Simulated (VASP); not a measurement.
Calculation: PBEsol GGA, VASP's PBE PAW potentials (set 64) (plane waves; VASP 6.6.1).

The input files of a VASP run:

### INCAR
```
ALGO  =  Normal
CSHIFT  =  0.1
EDIFF  =  1E-7
ENCUT  =  400
GGA  =  PS
ISMEAR  =  0
LASPH  =  .TRUE.
LCHARG  =  .FALSE.
LMAXMIX  =  4
LOPTICS  =  .TRUE.
LREAL  =  .FALSE.
LWAVE  =  .FALSE.
NBANDS  =  36
NEDOS  =  1001
NELM  =  100
PREC  =  Accurate
SIGMA  =  0.01
SYSTEM  =  SrS
```

File POSCAR:
```
SrS
1
    0.0000000000     2.9884081997     2.9884081997
    2.9884081997     0.0000000000     2.9884081997
    2.9884081997     2.9884081997     0.0000000000
Sr S
1 1
Direct
  0.0000000000   0.0000000000   0.0000000000
  0.5000000000   0.5000000000   0.5000000000
```

**KPOINTS**
```
Regular mesh
0
gamma
10 10 10
0 0 0
```

POTCAR, in this order: Sr_sv S (PBE.64 set). Program: vasp_std.

The resulting files:

File OUTCAR:
```
 ion  position               nearest neighbor table
   1  0.000  0.000  0.000-   2 2.99   2 2.99   2 2.99   2 2.99   2 2.99   2 2.99
   2  0.500  0.500  0.500-   1 2.99   1 2.99   1 2.99   1 2.99   1 2.99   1 2.99
  LATTYP: Found a face centered cubic cell.
 ALAT       =     5.9768163994
 Subroutine PRICEL returns:
 Original cell was already a primitive cell.
 Subroutine GETGRP returns: Found 48 space group operations
The static configuration has the point symmetry O_h .
The dynamic configuration has the point symmetry O_h .
 Subroutine INISYM returns: Found 48 space group operations
 Subroutine IBZKPT returns following result:
 Found     47 irreducible k-points:

 Following reciprocal coordinates:
            Coordinates               Weight
  0.000000  0.000000  0.000000      1.000000
  0.100000  0.000000  0.000000      8.000000
  0.200000  0.000000  0.000000      8.000000
  0.300000  0.000000  0.000000      8.000000
  0.400000  0.000000  0.000000      8.000000
  0.500000  0.000000  0.000000      4.000000
  0.100000  0.100000  0.000000      6.000000
  0.200000  0.100000  0.000000     24.000000
  0.300000  0.100000  0.000000     24.000000
  0.400000  0.100000  0.000000     24.000000
  0.500000  0.100000  0.000000     24.000000
 -0.400000  0.100000  0.000000     24.000000
 -0.300000  0.100000  0.000000     24.000000
 -0.200000  0.100000  0.000000     24.000000
 -0.100000  0.100000  0.000000     12.000000
  0.200000  0.200000  0.000000      6.000000
  0.300000  0.200000  0.000000     24.000000
  0.400000  0.200000  0.000000     24.000000
  0.500000  0.200000  0.000000     24.000000
 -0.400000  0.200000  0.000000     24.000000
 -0.300000  0.200000  0.000000     24.000000
 -0.200000  0.200000  0.000000     12.000000
  0.300000  0.300000  0.000000      6.000000
  0.400000  0.300000  0.000000     24.000000
...
```

File OSZICAR:
```
       N       E                     dE             d eps       ncg     rms          rms(c)
DAV:   1     0.634447240068E+02    0.63445E+02   -0.52359E+03  3384   0.333E+02
DAV:   2    -0.846899758242E+01   -0.71914E+02   -0.68161E+02  4248   0.106E+02
DAV:   3    -0.108938262987E+02   -0.24248E+01   -0.23967E+01  4224   0.159E+01
DAV:   4    -0.109389222818E+02   -0.45096E-01   -0.45067E-01  4140   0.187E+00
DAV:   5    -0.109396292925E+02   -0.70701E-03   -0.70699E-03  4092   0.219E-01    0.177E+01
DAV:   6    -0.105975560302E+02    0.34207E+00   -0.47631E-02  4208   0.156E+00    0.119E+01
DAV:   7    -0.105900851384E+02    0.74709E-02   -0.87235E-02  4640   0.116E+00    0.301E+00
DAV:   8    -0.105861454149E+02    0.39397E-02   -0.83066E-03  3968   0.372E-01    0.551E-01
DAV:   9    -0.105861962668E+02   -0.50852E-04   -0.80184E-04  3904   0.992E-02    0.283E-01
DAV:  10    -0.105863562518E+02   -0.15998E-03   -0.82120E-05  4164   0.291E-02    0.113E-01
DAV:  11    -0.105863950537E+02   -0.38802E-04   -0.20678E-05  4016   0.163E-02    0.222E-02
DAV:  12    -0.105863956989E+02   -0.64523E-06   -0.13610E-06  4112   0.416E-03    0.130E-02
DAV:  13    -0.105863954507E+02    0.24826E-06   -0.30789E-07  4408   0.168E-03    0.423E-03
DAV:  14    -0.105863954794E+02   -0.28749E-07   -0.12098E-08  2260   0.409E-04
   1 F= -.10586395E+02 E0= -.10586395E+02  d E =-.777400E-36
 imaginary and real dielectric function
```

OUTCAR:
```
------------------------ aborting loop because EDIFF is reached ----------------------------------------
  FORCE on cell =-STRESS in cart. coord.  units (eV):
  Direction    XX          YY          ZZ          XY          YZ          ZX
  --------------------------------------------------------------------------------------
  Total        0.0012562      0.0012562      0.0012562     -0.0000000     -0.0000000      0.0000000
  in kB        0.0377058      0.0377058      0.0377058     -0.0000000     -0.0000000      0.0000000
  external PRESSURE =       0.0377058 kB  Pullay stress =       0.0000000 kB
  volume of cell :       53.38
      direct lattice vectors                 reciprocal lattice vectors
     0.000000000  2.988408200  2.988408200    -0.167313154  0.167313154  0.167313154
     2.988408200  0.000000000  2.988408200     0.167313154 -0.167313154  0.167313154
     2.988408200  2.988408200  0.000000000     0.167313154  0.167313154 -0.167313154
 POSITION                                       TOTAL-FORCE (eV/Angst)
 -----------------------------------------------------------------------------------
      0.00000      0.00000      0.00000        -0.000000      0.000000      0.000000
      2.98841      2.98841      2.98841         0.000000      0.000000      0.000000
 -----------------------------------------------------------------------------------
    total drift:                                0.000000      0.000000      0.000000
  FREE ENERGIE OF THE ION-ELECTRON SYSTEM (eV)
  ---------------------------------------------------
  free  energy   TOTEN  =       -10.5863954794 eV

  energy  without entropy=      -10.5863954794  energy(sigma->0) =      -10.58639548

 plasma frequency squared (from intraband transitions) (eV^2)
  --------------------------------------------------------------------------------------
       0.000       0.000       0.000
       0.000       0.000       0.000
       0.000       0.000       0.000

 plasma frequency squared (from interband transitions, int dw w eps(2)(w)) (eV^2)
  --------------------------------------------------------------------------------------
     369.367       0.000      -0.000       0.000       0.000      -0.000
      -0.000      -0.000     369.367       0.000      -0.000       0.000
       0.000       0.000      -0.000      -0.000     369.367       0.000
```
(Selected blocks of OUTCAR.)

The dielectric response may not be converged in the k-mesh; for small gaps it tends to come out too large.

The compound is SrS in the rock salt structure. It was relaxed first.
